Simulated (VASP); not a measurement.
All values below come from PBEsol GGA, VASP's PBE PAW potentials (set 64) (plane waves; VASP 6.6.1).

VASP input:

POSCAR:
```
YB
3.7449250
  0.0000000000   0.7071068345   0.7071068345
  0.7071068345   0.0000000000   0.7071068345
  0.7071068345   0.7071068345   0.0000000000
Y B
1 1
Direct
  1.0000000000   1.0000000000   0.0000000000
  0.5000000000   0.5000000000   0.5000000000
```

**INCAR**
```
# general
SYSTEM =YB
PREC   =Accurate
ENCUT  =520   # plane-wave cut-off (eV)
LREAL  =F
LASPH  =T   # aspherical one-centre terms
ICHARG =11   # fixed density

# electronic loop
EDIFF  =1E-7   # SCF stop (eV)
NELM   =100
ALGO   =Normal   # blocked Davidson
LMAXMIX=4   # l cut-off of mixed one-centre charges

# smearing
ISMEAR =0
SIGMA  =0.05

# functional
GGA    =PS

# output
LWAVE  =F
LCHARG =F
LORBIT =11   # lm-projected
```

File KPOINTS:
```
k-points along high-symmetry lines
15
Line-mode
Reciprocal
  0.000000   0.000000   0.000000 ! GAMMA
  0.500000   0.000000   0.500000 ! X

  0.500000   0.000000   0.500000 ! X
  0.625000   0.250000   0.625000 ! U

  0.375000   0.375000   0.750000 ! K
  0.000000   0.000000   0.000000 ! GAMMA

  0.000000   0.000000   0.000000 ! GAMMA
  0.500000   0.500000   0.500000 ! L

  0.500000   0.500000   0.500000 ! L
  0.500000   0.250000   0.750000 ! W

  0.500000   0.250000   0.750000 ! W
  0.500000   0.000000   0.500000 ! X
```

POTCAR, in this order: Y_sv B (PBE.64 set). Program: vasp_std. Read from the step before: CHGCAR.

The run wrote:

File OSZICAR:
```
       N       E                     dE             d eps       ncg     rms          rms(c)
DAV:   1     0.318757346356E+02    0.31876E+02   -0.74242E+03  1980   0.122E+03
DAV:   2    -0.105083859667E+02   -0.42384E+02   -0.40001E+02  2367   0.205E+02
DAV:   3    -0.126039272286E+02   -0.20955E+01   -0.20496E+01  2875   0.317E+01
DAV:   4    -0.126868188294E+02   -0.82892E-01   -0.82592E-01  2666   0.594E+00
DAV:   5    -0.126889795725E+02   -0.21607E-02   -0.21604E-02  2849   0.752E-01
DAV:   6    -0.126890016310E+02   -0.22059E-04   -0.22058E-04  2724   0.715E-02
DAV:   7    -0.126890018435E+02   -0.21250E-06   -0.21244E-06  2721   0.585E-03
DAV:   8    -0.126890018451E+02   -0.16403E-08   -0.16124E-08  1849   0.578E-04
   1 F= -.12689002E+02 E0= -.12688006E+02  d E =-.199147E-02
```

File OUTCAR:
```
 val. band max:        3.3091144444   @ k =   0.2500   0.2500   0.2500

 cond. band min:       3.3337195048   @ k =   0.3750   0.3750   0.7500



 k-point     1 :       0.0000    0.0000    0.0000
  band No.  band energies     occupation
      1     -38.1769      2.00000
      2     -18.0569      2.00000
      3     -18.0569      2.00000
      4     -18.0569      2.00000
      5      -4.5100      2.00000
      6       5.5076      0.00000
      7       5.5076      0.00000
      8       5.5076      0.00000
      9       5.5523      0.00000
     10       5.5523      0.00000
     11       5.5523      0.00000

 k-point     2 :       0.0357    0.0000    0.0357
  band No.  band energies     occupation
      1     -38.1762      2.00000
      2     -18.0627      2.00000
      3     -18.0589      2.00000
      4     -18.0589      2.00000
      5      -4.4778      2.00000
      6       5.1908      0.00000
      7       5.1997      0.00000
      8       5.1997      0.00000
      9       5.4584      0.00000
     10       5.9059      0.00000
     11       5.9059      0.00000

 k-point     3 :       0.0714    0.0000    0.0714
  band No.  band energies     occupation
      1     -38.1741      2.00000
      2     -18.0798      2.00000
      3     -18.0649      2.00000
      4     -18.0649      2.00000
      5      -4.3829      2.00000
      6       4.5393      0.00000
      7       4.9193      0.00000
      8       4.9193      0.00000
      9       5.3194      0.00000
     10       6.3214      0.00000
     11       6.3214      0.00000

 k-point     4 :       0.1071    0.0000    0.1071
  band No.  band energies     occupation
      1     -38.1707      2.00000
      2     -18.1071      2.00000
      3     -18.0746      2.00000
      4     -18.0746      2.00000
      5      -4.2306      2.00000
      6       3.8681      0.00000
      7       4.6889      0.00000
      8       4.6889      0.00000
      9       5.1118      0.00000
     10       6.7701      0.00000
...
```

The density is held fixed in this step, so its total energy and stress have no physical meaning. The Fermi level and occupations come from the points of the path alone. This YB is a metal: the "val. band max" and "cond. band min" are only the nearest sampled levels below and above the Fermi level, not the edges of a gap.

The structure was generated: YB was put into the rock salt type (Fm-3m), which need not be its known phase. It was relaxed first, which changed the volume by -28 %.
